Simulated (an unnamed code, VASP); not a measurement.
# Ta (Sigma13 (510)[001] symmetric tilt boundary in Ta) in two plane-wave programs

One calculation is typed for both programs; each brings its own data sets. How far apart do they land? The structure shown is the start of the unnamed-code relaxation below; VASP solves that cell, so the two are compared at the walk's first step.

Calculated with the unnamed code; plane waves, with VASP 6.6.1 beside it; PBE.

## (1) The structure

The cell holds 60 atoms: 60 Ta. Cell: a = 6.640 Å, b = 8.626 Å, c = 20.089 Å, α = 90.0°, β = 90.0°, γ = 101.1°. It derives from Ta. Two grains of Ta, one the mirror image of the other in the boundary plane, two boundaries a cell; of 5 trial joints (lateral shifts, openings, close atoms taken out) the lowest after a short relaxation with the MACE-MP-0b2 potential was kept (shift [0, 0] of the surface cell, opening 0.00 A, one of each pair under 1.73 A removed), then its atoms and the cell's length along the normal were relaxed with that potential. Lattice constants are starting values near those of PBE. The structure's axis is c.

## (2) the unnamed code: relaxation, PBE

The unnamed code runs on its default PAW (the set named soft_2) files.

The two programs are compared at the cell with which this relaxation starts, whose forces are those of its first step.

input.yaml

```yaml
crystal:
  lattice:
    - [6.64, 0.0, 0.0]
    - [-1.66, 8.46437, 0.0]
    - [0.0, 0.0, 20.08892]
  atoms:
    - { symbol: Ta, position: [0.09243, 0.36972, 9.0e-05] }
    - { symbol: Ta, position: [0.19329, 0.77318, 0.00238] }
    - { symbol: Ta, position: [0.28597, 0.14389, 0.0681] }
    - { symbol: Ta, position: [0.38644, 0.54576, 0.08495] }
    - { symbol: Ta, position: [0.47643, 0.90571, 0.11828] }
    - { symbol: Ta, position: [0.078, 0.31199, 0.15548] }
    - { symbol: Ta, position: [0.17241, 0.68963, 0.18466] }
    - { symbol: Ta, position: [0.26866, 0.07466, 0.21718] }
    - { symbol: Ta, position: [0.36538, 0.46154, 0.25] }
    - { symbol: Ta, position: [0.4621, 0.84842, 0.28282] }
    - { symbol: Ta, position: [0.05836, 0.23345, 0.31534] }
    - { symbol: Ta, position: [0.15277, 0.61109, 0.34452] }
    - { symbol: Ta, position: [0.25434, 0.01737, 0.38172] }
    - { symbol: Ta, position: [0.34433, 0.37732, 0.41505] }
    - { symbol: Ta, position: [0.4448, 0.77918, 0.4319] }
    - { symbol: Ta, position: [0.03748, 0.1499, 0.49762] }
    - { symbol: Ta, position: [0.13834, 0.55336, 0.49991] }
    - { symbol: Ta, position: [0.28636, 0.14543, 0.9311] }
    - { symbol: Ta, position: [0.38725, 0.54901, 0.91625] }
    - { symbol: Ta, position: [0.47654, 0.90614, 0.88209] }
    - { symbol: Ta, position: [0.07865, 0.31459, 0.84467] }
    - { symbol: Ta, position: [0.17255, 0.69022, 0.81512] }
    - { symbol: Ta, position: [0.2688, 0.07519, 0.7829] }
    - { symbol: Ta, position: [0.36538, 0.46154, 0.75] }
    - { symbol: Ta, position: [0.46197, 0.84789, 0.7171] }
    - { symbol: Ta, position: [0.05821, 0.23286, 0.68488] }
    - { symbol: Ta, position: [0.15212, 0.60848, 0.65533] }
    - { symbol: Ta, position: [0.25423, 0.01694, 0.61791] }
    - { symbol: Ta, position: [0.34352, 0.37407, 0.58375] }
    - { symbol: Ta, position: [0.44441, 0.77765, 0.5689] }
    - { symbol: Ta, position: [0.59243, 0.36972, 9.0e-05] }
    - { symbol: Ta, position: [0.69329, 0.77318, 0.00238] }
    - { symbol: Ta, position: [0.78597, 0.14389, 0.0681] }
    - { symbol: Ta, position: [0.88644, 0.54576, 0.08495] }
    - { symbol: Ta, position: [0.97643, 0.90571, 0.11828] }
    - { symbol: Ta, position: [0.578, 0.31199, 0.15548] }
    - { symbol: Ta, position: [0.67241, 0.68963, 0.18466] }
    - { symbol: Ta, position: [0.76867, 0.07466, 0.21718] }
    - { symbol: Ta, position: [0.86538, 0.46154, 0.25] }
    - { symbol: Ta, position: [0.9621, 0.84842, 0.28282] }
    - { symbol: Ta, position: [0.55836, 0.23345, 0.31534] }
    - { symbol: Ta, position: [0.65277, 0.61109, 0.34452] }
    - { symbol: Ta, position: [0.75434, 0.01737, 0.38172] }
    - { symbol: Ta, position: [0.84433, 0.37732, 0.41505] }
    - { symbol: Ta, position: [0.9448, 0.77918, 0.4319] }
    - { symbol: Ta, position: [0.53748, 0.1499, 0.49762] }
    - { symbol: Ta, position: [0.63834, 0.55336, 0.49991] }
    - { symbol: Ta, position: [0.78636, 0.14543, 0.9311] }
    - { symbol: Ta, position: [0.88725, 0.54901, 0.91625] }
    - { symbol: Ta, position: [0.97654, 0.90614, 0.88209] }
    - { symbol: Ta, position: [0.57865, 0.31459, 0.84467] }
    - { symbol: Ta, position: [0.67255, 0.69022, 0.81512] }
    - { symbol: Ta, position: [0.7688, 0.07519, 0.7829] }
    - { symbol: Ta, position: [0.86538, 0.46154, 0.75] }
    - { symbol: Ta, position: [0.96197, 0.84789, 0.7171] }
    - { symbol: Ta, position: [0.55822, 0.23286, 0.68488] }
    - { symbol: Ta, position: [0.65212, 0.60848, 0.65533] }
    - { symbol: Ta, position: [0.75423, 0.01694, 0.61791] }
    - { symbol: Ta, position: [0.84352, 0.37407, 0.58375] }
    - { symbol: Ta, position: [0.94441, 0.77765, 0.5689] }
kpoints:
  mp_grid: { grid: [4, 3, 1] }
hamiltonian:
  xc: pbe
scf:
  occupations: { method: fermi_dirac, width: 0.1 }
output:
  forces: true
relax:
  f_tol: 0.05
  max_steps: 120
```

Run with:

```
dft run input.yaml --threads 6 --pin off --max-ram 102400MiB --backend cuda --events-out ev --progress --plain --runs-dir out
```

Numbers of over 12 decimals in the logs are rounded to 6 here.

Log:

```text
Warning: the atoms were moved onto the symmetric positions of the space group found under crystal.symmetry.tolerance 1.0e-5 (fractional; no operation is sought that the atoms, as they stand in a round, miss by more than twice it, and no atom is moved by as much as it), and the run uses the moved positions. Before a round's move an operation carried an atom to 7.70e-5 Å from where it should land, the largest such dist [...]
Engine: dft, x86_64-unknown-linux-gnu
Pseudopotentials: kind: paw
Pseudopotential: Ta, paw, valence charge 13, recommended cutoff 420 eV (normal), Ta.paw
Functional definition: PBE
  parameter kappa = 0.804
  parameter beta = 0.066725
  exchange = pbe_x(kappa = kappa, mu = beta*pi^2/3)
  correlation = pbe_c(beta = beta)
[...]
E_local      = -35556.942257  (includes V_loc(G=0)·N_el)
  E_nonlocal   = 884.979716
  E_hartree    = 12407.181334
  E_xc         = -13086.533125
  E_vxc        = -12214.990006  (∫ρ·V_xc dr)
  E_paw        = -503792.559869  (= ΣΔE_a)
  E_vpaw       = -6770.735939  (= ΣTr[D̂ρ^β])
  E_aug_tail   = 0.008897  (compensation charges beyond the density's cutoff)
  E_ewald      = -78692.378136
  E_smearing   = -2.513925  (= −TS)
  E_closure    = -0.000000  (closes the sum)
  Σ components = -595926.733696   (vs F -595926.733696, Δ=0.00e0)
--- Forces (eV/Å), atoms counted from 1 ---
  atom   1  Ta     0.00102139    -0.00457777    -0.00074094
  atom   2  Ta     0.00080216     0.02227830    -0.03190314
  atom   3  Ta     0.00118709    -0.00296010    -0.00549536
  atom   4  Ta    -0.00172651    -0.04032415    -0.00533781
  atom   5  Ta    -0.00122931     0.03083555     0.01100024
  atom   6  Ta    -0.00099345    -0.00327315     0.00693845
  atom   7  Ta    -0.00010674    -0.01874126     0.01290270
  atom   8  Ta     0.00159721     0.00086868     0.00414709
  atom   9  Ta     0.00000000    -0.00000000     0.00000000
  atom  10  Ta    -0.00159721    -0.00086868    -0.00414709
  atom  11  Ta     0.00010674     0.01874126    -0.01290270
  atom  12  Ta     0.00099345     0.00327315    -0.00693845
  atom  13  Ta     0.00122931    -0.03083555    -0.01100024
  atom  14  Ta     0.00172651     0.04032415     0.00533781
  atom  15  Ta    -0.00118709     0.00296010     0.00549536
  atom  16  Ta    -0.00080216    -0.02227830     0.03190314
  atom  17  Ta    -0.00102139     0.00457777     0.00074094
  atom  18  Ta    -0.00411593    -0.00257352     0.04286428
  atom  19  Ta     0.00055655     0.02126722     0.00360956
  atom  20  Ta     0.00034939    -0.01130720     0.01577506
  atom  21  Ta     0.00111969    -0.01483589    -0.01598971
  atom  22  Ta    -0.00233599    -0.00974507     0.01586475
  atom  23  Ta     0.00094382    -0.01264187    -0.03503516
  atom  24  Ta     0.00000000    -0.00000000     0.00000000
[...]
atom  53  Ta     0.00094382    -0.01264187    -0.03503516
  atom  54  Ta     0.00000000    -0.00000000     0.00000000
  atom  55  Ta    -0.00094382     0.01264187     0.03503516
  atom  56  Ta     0.00233599     0.00974507    -0.01586475
  atom  57  Ta    -0.00111969     0.01483589     0.01598971
  atom  58  Ta    -0.00034939     0.01130720    -0.01577506
  atom  59  Ta    -0.00055655    -0.02126722    -0.00360956
  atom  60  Ta     0.00411593     0.00257352    -0.04286428
  max |Σ_I F_I| component: 2.08e-17 eV/Å
--- Relaxed structure (4 steps of the walk, 3 accepted, 0 SCFs on fresh bases) ---
  F+E_penalty+E_count = -595926.73369580 eV   max|allowed force component| = 4.286e-2 eV/Å
  atoms:
    - { symbol: Ta, position: [0.094456, 0.375911, 7.847968621898422e-5] }
    - { symbol: Ta, position: [0.193030, 0.770253, 0.000249349] }
    - { symbol: Ta, position: [0.285548, 0.141096, 0.066165] }
    - { symbol: Ta, position: [0.388954, 0.554153, 0.084060] }
    - { symbol: Ta, position: [0.477857, 0.910080, 0.117662] }
    - { symbol: Ta, position: [0.078616, 0.313837, 0.154775] }
    - { symbol: Ta, position: [0.173790, 0.695135, 0.184698] }
    - { symbol: Ta, position: [0.269081, 0.075670, 0.216371] }
    - { symbol: Ta, position: [0.365384, 0.461539, 0.25] }
    - { symbol: Ta, position: [0.461688, 0.847409, 0.283629] }
    - { symbol: Ta, position: [0.056979, 0.227944, 0.315302] }
    - { symbol: Ta, position: [0.152153, 0.609242, 0.345225] }
    - { symbol: Ta, position: [0.252912, 0.012999, 0.382338] }
    - { symbol: Ta, position: [0.341815, 0.368926, 0.415940] }
    - { symbol: Ta, position: [0.445220, 0.781982, 0.433835] }
    - { symbol: Ta, position: [0.037739, 0.152825, 0.499751] }
    - { symbol: Ta, position: [0.136313, 0.547168, 0.499922] }
    - { symbol: Ta, position: [0.286185, 0.142762, 0.933284] }
    - { symbol: Ta, position: [0.388843, 0.553757, 0.916055] }
    - { symbol: Ta, position: [0.478183, 0.910973, 0.882340] }
    - { symbol: Ta, position: [0.078837, 0.314654, 0.845089] }
    - { symbol: Ta, position: [0.173896, 0.695423, 0.815306] }
    - { symbol: Ta, position: [0.269164, 0.075877, 0.783685] }
    - { symbol: Ta, position: [0.365384, 0.461539, 0.75] }
[...]
- { symbol: Ta, position: [0.769164, 0.075877, 0.783685] }
    - { symbol: Ta, position: [0.865384, 0.461539, 0.75] }
    - { symbol: Ta, position: [0.961605, 0.847202, 0.716315] }
    - { symbol: Ta, position: [0.556872, 0.227656, 0.684694] }
    - { symbol: Ta, position: [0.651932, 0.608425, 0.654911] }
    - { symbol: Ta, position: [0.752586, 0.012106, 0.617660] }
    - { symbol: Ta, position: [0.841925, 0.369321, 0.583945] }
    - { symbol: Ta, position: [0.944583, 0.780317, 0.566716] }
```

It took 12 s on 1 × NVIDIA H100 80GB HBM3 with 6 threads of AMD EPYC 7R13 (Zen 3), shared host; peak memory 1.4 GiB.

## (3) VASP: single point, PBE, start cell

The same cell, functional, mesh and smearing now go to VASP, with its own data sets.

Lines of VASP's logs that name or quote its potential files are left out.

INCAR

```
SYSTEM = Ta
PREC = Accurate
ENCUT = 400
EDIFF = 1E-06
NELM = 120
ISMEAR = -1
SIGMA = 0.1
LREAL = Auto
ALGO = Normal
GGA = PE
NBANDS = 384
LASPH = .TRUE.
LORBIT = 11
LWAVE = .FALSE.
LCHARG = .FALSE.
ISIF = 2
GGA_COMPAT = .FALSE.
KPAR = 4
```

POSCAR

```
Ta
1.0
    6.6400000000      0.0000000000      0.0000000000
   -1.6600000000      8.4643700000      0.0000000000
    0.0000000000      0.0000000000     20.0889200000
Ta
60
Direct
    0.0924286155      0.3697144617      0.0000896016
    0.1932940668      0.7731762670      0.0023819100
    0.2859728485      0.1438913940      0.0681022175
    0.3864380928      0.5457523712      0.0849523020
    0.4764270702      0.9057082805      0.1182816199
    0.0779960588      0.3119842349      0.1554812304
    0.1724065110      0.6896260440      0.1846614950
    0.2686635272      0.0746541088      0.2171819092
    0.3653836612      0.4615346445      0.2500009956
    0.4621037951      0.8484151802      0.2828200819
    0.0583608112      0.2334432449      0.3153404961
    0.1527712635      0.6110850540      0.3445207607
    0.2543402521      0.0173610084      0.3817203712
    0.3443292294      0.3773169177      0.4150496890
    0.4447944738      0.7791778949      0.4318997736
    0.0374732555      0.1498930220      0.4976200811
    0.1383387068      0.5533548272      0.4999123895
    0.2863568110      0.1454272437      0.9311008257
    0.3872503210      0.5490012840      0.9162518442
    0.4765333982      0.9061335928      0.8820912224
    0.0786473181      0.3145892723      0.8446700968
    0.1725541889      0.6902167555      0.8151214700
    0.2687964373      0.0751857490      0.7828997277
    0.3653836612      0.4615346445      0.7500009956
    0.4619708850      0.8478835400      0.7171022634
    0.0582131334      0.2328525334      0.6848805212
    0.1521200042      0.6084800167      0.6553318943
    0.2542339241      0.0169356962      0.6179107687
    0.3435170012      0.3740680049      0.5837501468
    0.4444105114      0.7776420452      0.5689011654
    0.5924286155      0.3697144617      0.0000896016
    0.6932940668      0.7731762670      0.0023819100
    0.7859728485      0.1438913940      0.0681022175
    0.8864380928      0.5457523712      0.0849523020
    0.9764270702      0.9057082805      0.1182816199
    0.5779960588      0.3119842349      0.1554812304
    0.6724065110      0.6896260440      0.1846614950
    0.7686635272      0.0746541088      0.2171819092
    0.8653836612      0.4615346445      0.2500009956
    0.9621037951      0.8484151802      0.2828200819
    0.5583608112      0.2334432449      0.3153404961
    0.6527712635      0.6110850540      0.3445207607
    0.7543402521      0.0173610084      0.3817203712
    0.8443292294      0.3773169177      0.4150496890
    0.9447944738      0.7791778949      0.4318997736
    0.5374732555      0.1498930220      0.4976200811
    0.6383387068      0.5533548272      0.4999123895
    0.7863568110      0.1454272437      0.9311008257
    0.8872503210      0.5490012840      0.9162518442
    0.9765333982      0.9061335928      0.8820912224
    0.5786473181      0.3145892723      0.8446700968
    0.6725541889      0.6902167555      0.8151214700
    0.7687964373      0.0751857490      0.7828997277
    0.8653836612      0.4615346445      0.7500009956
    0.9619708850      0.8478835400      0.7171022634
    0.5582131334      0.2328525334      0.6848805212
    0.6521200042      0.6084800167      0.6553318943
    0.7542339241      0.0169356962      0.6179107687
    0.8435170012      0.3740680049      0.5837501468
    0.9444105114      0.7776420452      0.5689011654
```

KPOINTS

```
Automatic mesh
0
Gamma
4 3 1
0 0 0
```

Potentials, in the order of the species: Ta_pv (PBE family, release 64).

Run with:

```
mpirun -np 8 vasp_std
```

Log:

```text
[banner, memory and clock lines left out]
running    8 mpi-ranks, on    1 nodes
[...]
|                                                                             |
|           W    W    AA    RRRRR   N    N  II  N    N   GGGG   !!!           |
|           W    W   A  A   R    R  NN   N  II  NN   N  G    G  !!!           |
|           W    W  A    A  R    R  N N  N  II  N N  N  G       !!!           |
|           W WW W  AAAAAA  RRRRR   N  N N  II  N  N N  G  GGG   !            |
|           WW  WW  A    A  R   R   N   NN  II  N   NN  G    G                |
|           W    W  A    A  R    R  N    N  II  N    N   GGGG   !!!           |
|                                                                             |
|     For optimal performance we recommend to set                             |
|       NCORE = 2 up to number-of-cores-per-socket                            |
|     NCORE specifies how many cores store one orbital (NPAR=cpu/NCORE).      |
|     This setting can greatly improve the performance of VASP for DFT.       |
|     The default, NCORE=1 might be grossly inefficient on modern             |
|     multi-core architectures or massively parallel machines. Do your        |
|     Unfortunately you need to use the default for GW and RPA                |
|     calculations (for HF NCORE is supported but not extensively tested      |
|     yet).                                                                   |
|                                                                             |

 LDA part: xc-table for (Slater+PW92), standard interpolation
 POSCAR, INCAR and KPOINTS ok, starting setup
[...]
entering main loop
       N       E                     dE             d eps       ncg     rms          rms(c)
DAV:   1     0.670885133326E+04    0.67089E+04   -0.31570E+05  5424   0.149E+03
DAV:   2    -0.275900630316E+03   -0.69848E+04   -0.68064E+04  5504   0.494E+02
DAV:   3    -0.707595363255E+03   -0.43169E+03   -0.40181E+03  6816   0.101E+02
DAV:   4    -0.731371953139E+03   -0.23777E+02   -0.22192E+02  6416   0.178E+01
[...]
DAV:  21    -0.700193597956E+03    0.36547E-04   -0.16189E-04  6872   0.288E-02    0.143E-02
DAV:  22    -0.700193596450E+03    0.15056E-05   -0.29728E-05  6024   0.114E-02    0.958E-03
DAV:  23    -0.700193595640E+03    0.81041E-06   -0.67826E-06  5112   0.657E-03
   1 F= -.70019360E+03 E0= -.69891545E+03  d E =-.255630E+01
```

From OUTCAR (step 3):

```text
  Total       -9.0616796    -10.6278829     -5.1623165     -0.5224049     -0.7962722      0.0050265
  in kB      -12.8587862    -15.0812742     -7.3254769     -0.7413077     -1.1299333      0.0071327
  external PRESSURE =     -11.7551791 kB  Pullay stress =       0.0000000 kB

 POSITION                                       TOTAL-FORCE (eV/Angst)
 -----------------------------------------------------------------------------------
      0.00000      3.12940      0.00180         0.000580      0.254198     -0.035337
      0.00000      6.54445      0.04785         0.000696     -0.219390     -0.155864
      1.66000      1.21795      1.36810        -0.001540     -0.439104     -0.317038
      1.66000      4.61945      1.70660         0.004539      0.207416     -0.114711
      1.66000      7.66625      2.37615         0.011443      0.254985     -0.036486
      0.00000      2.64075      3.12345        -0.001928     -0.026056      0.071813
     -0.00000      5.83725      3.70965        -0.011914      0.243991     -0.084509
      1.66000      0.63190      4.36295         0.006834     -0.018569     -0.063692
      1.66000      3.90660      5.02225        -0.000000     -0.000000      0.000000
      1.66000      7.18130      5.68155        -0.006834      0.018569      0.063692
     -0.00000      1.97595      6.33485         0.011914     -0.243991      0.084509
      0.00000      5.17245      6.92105         0.001928      0.026056     -0.071813
      1.66000      0.14695      7.66835        -0.011443     -0.254985      0.036486
      1.66000      3.19375      8.33790        -0.004539     -0.207416      0.114711
[...]
-----------------------------------------------------------------------------------
    total drift:                                0.000094     -0.000370      0.000025

  FREE ENERGIE OF THE ION-ELECTRON SYSTEM (eV)
  ---------------------------------------------------
  free  energy   TOTEN  =      -700.1935956396 eV

  energy  without entropy=     -697.6372974420  energy(sigma->0) =     -698.91544654

[... 1 further part left out ...]
```

The run ends at a pressure of -1.18 GPa, with forces up to 0.55 eV/Å.

## (4) Comparison

Known differences besides the potentials themselves: the data sets hold 780 valence electrons in the unnamed code (on its default PAW (the set named soft_2) files) and 660 in VASP; the cutoff is 420 eV in the unnamed code and 400 eV in VASP (PREC = Accurate, projectors in real space). Total energies have different zeros and are not compared.

Forces on 10 of the 60 atoms, those with the largest forces and the largest differences (eV/Å; atoms numbered as in POSCAR):

| atom | unnamed code x, y, z | VASP x, y, z |
| --- | --- | --- |
| Ta3 | -0.003, -0.437, -0.321 | -0.002, -0.439, -0.317 |
| Ta4 | 0.004, 0.203, -0.112 | 0.005, 0.207, -0.115 |
| Ta14 | -0.004, -0.203, 0.112 | -0.005, -0.207, 0.115 |
| Ta18 | -0.005, -0.399, 0.374 | -0.003, -0.402, 0.371 |
| Ta30 | 0.005, 0.399, -0.374 | 0.003, 0.402, -0.371 |
| Ta33 | -0.003, -0.437, -0.321 | -0.002, -0.439, -0.317 |
| Ta44 | -0.004, -0.203, 0.112 | -0.005, -0.207, 0.115 |
| Ta45 | 0.003, 0.437, 0.321 | 0.002, 0.439, 0.317 |
| Ta48 | -0.005, -0.399, 0.374 | -0.003, -0.402, 0.371 |
| Ta60 | 0.005, 0.399, -0.374 | 0.003, 0.402, -0.371 |

The forces differ by 1.9 meV/Å r.m.s., which is 1.2 % of the r.m.s. force of 0.159 eV/Å (both taken over all components).

## (5) Outcome

```yaml
r_m_s_force_difference_single_point_pbe_start_cell: 1.9 meV/Å
```

In words: The r.m.s. force difference is 1.9 meV/Å (single point, PBE, start cell), within the 12 meV/Å picked in this series as the mark of a large difference. The data sets hold unlike numbers of valence electrons (780 in the unnamed code and 660 in VASP), so part of the differences may come from the potentials. VASP runs on this material, other cells and data sets included, that failed, so that no pair exists: single point, PBE (timeout). How closely two codes agree says nothing of how well the functional describes the real material.

[Lines on the potential files, build, host, timing and source positions are cut from VASP's logs without a mark.]

[Logs are printed without paths, hosts, clocks, repeated set-up lines and the standing remarks that a program may print on its own settings, such as how far it seeks lower states.]

[Hosts, paths, dates, database ids (printed as entryN), source tags and the programs' standing remarks are cut or masked in the printed files.]

[VASP runs that did not converge can be left out without a line of their own.]
